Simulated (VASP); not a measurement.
Level of theory: PBE GGA with D4 dispersion, VASP's PBE PAW potentials (set 64) (plane waves; VASP).

The input files of a VASP run:

INCAR:
```
SYSTEM = TlCl
PREC = Accurate; ENCUT = 520; LREAL = .FALSE.
LASPH = .TRUE.
EDIFF = 1E-6; NELM = 100; ALGO = Normal
LMAXMIX = 4
ISMEAR = 0; SIGMA = 0.05
GGA = PE; IVDW = 13
IBRION = 2; NSW = 60; ISIF = 3
EDIFFG = -0.01
LWAVE = .FALSE.; LCHARG = .FALSE.
```

### POSCAR
```
TlCl
1.0
  3.8400000000   0.0000000000   0.0000000000
  0.0000000000   3.8400000000   0.0000000000
  0.0000000000   0.0000000000   3.8400000000
Tl Cl
1 1
Cartesian
  0.0000000000   0.0000000000   0.0000000000
  1.9200000000   1.9200000000   1.9200000000
```

**KPOINTS**
```
Automatic mesh
0
Gamma
6 6 6
0 0 0
```

POTCAR, in this order: Tl_d Cl (PBE.64 set). Program: vasp_std.

What VASP printed:

File OSZICAR:
```
       N       E                     dE             d eps       ncg     rms          rms(c)
DAV:   1     0.978259683257E+02    0.97826E+02   -0.10065E+04   592   0.125E+03
DAV:   2    -0.229932610422E+01   -0.10013E+03   -0.96633E+02   704   0.253E+02
DAV:   3    -0.638990763004E+01   -0.40906E+01   -0.40822E+01   626   0.462E+01
DAV:   4    -0.641847180099E+01   -0.28564E-01   -0.28563E-01   674   0.466E+00
DAV:   5    -0.641888819444E+01   -0.41639E-03   -0.41639E-03   668   0.539E-01    0.322E+00
DAV:   6    -0.603456837497E+01    0.38432E+00   -0.76827E-01   644   0.516E+00    0.211E+00
DAV:   7    -0.600717605279E+01    0.27392E-01   -0.14903E-01   584   0.204E+00    0.127E+00
DAV:   8    -0.600633189800E+01    0.84415E-03   -0.21152E-02   626   0.115E+00    0.200E-01
DAV:   9    -0.600596802366E+01    0.36387E-03   -0.19559E-03   646   0.261E-01    0.100E-01
DAV:  10    -0.600616740376E+01   -0.19938E-03   -0.49365E-04   584   0.134E-01    0.296E-02
DAV:  11    -0.600616257076E+01    0.48330E-05   -0.24897E-05   674   0.395E-02    0.920E-03
DAV:  12    -0.600616296170E+01   -0.39094E-06   -0.30072E-06   550   0.139E-02
   1 F= -.66481933E+01 E0= -.66481933E+01  d E =-.664819E+01
       N       E                     dE             d eps       ncg     rms          rms(c)
DAV:   1    -0.601483465749E+01   -0.86721E-02   -0.12675E-01   560   0.310E+00    0.485E-01
DAV:   2    -0.600906645953E+01    0.57682E-02   -0.12049E-02   572   0.865E-01    0.147E-01
DAV:   3    -0.600828656648E+01    0.77989E-03   -0.28385E-03   560   0.440E-01    0.113E-01
DAV:   4    -0.600825337220E+01    0.33194E-04   -0.90845E-05   658   0.757E-02    0.276E-02
DAV:   5    -0.600824938703E+01    0.39852E-05   -0.17722E-05   608   0.291E-02    0.654E-03
DAV:   6    -0.600824888824E+01    0.49879E-06   -0.13922E-06   354   0.931E-03
   2 F= -.66484201E+01 E0= -.66484201E+01  d E =-.226833E-03
```

OUTCAR:
```
------------------------ aborting loop because EDIFF is reached ----------------------------------------
  Edisp (eV):   -0.64017
  FORCE on cell =-STRESS in cart. coord.  units (eV):
  Direction    XX          YY          ZZ          XY          YZ          ZX
  --------------------------------------------------------------------------------------
  Total       0.01639     0.01639     0.01639    -0.00000     0.00000    -0.00000
  in kB       0.46094     0.46094     0.46094    -0.00000     0.00000    -0.00000
  external pressure =        0.46 kB  Pullay stress =        0.00 kB
  volume of cell :       56.96
      direct lattice vectors                 reciprocal lattice vectors
     3.847527127 -0.000000000  0.000000000     0.259907199 -0.000000000  0.000000000
     0.000000000  3.847527127  0.000000000     0.000000000  0.259907199  0.000000000
    -0.000000000  0.000000000  3.847527127    -0.000000000  0.000000000  0.259907199
  FREE ENERGIE OF THE ION-ELECTRON SYSTEM (eV)
  ---------------------------------------------------
  free  energy   TOTEN  =        -6.6484201459 eV

  energy  without entropy=       -6.6484201459  energy(sigma->0) =       -6.64842015

 reached required accuracy - stopping structural energy minimisation
```
(Selected blocks of OUTCAR.)

### CONTCAR
```
TlCl
   1.00000000000000
     3.8475271272710221   -0.0000000000000000    0.0000000000000000
     0.0000000000000000    3.8475271272710221    0.0000000000000000
    -0.0000000000000000    0.0000000000000000    3.8475271272710221
  Tl              Cl
     1     1
Direct
     0.0000000000000000    0.0000000000000000    0.0000000000000000
     0.5000000000000000    0.5000000000000000    0.5000000000000000
```

The compound is TlCl in the CsCl type structure. This run relaxes it. Symmetry was kept, so distortions that lower it aren't found.
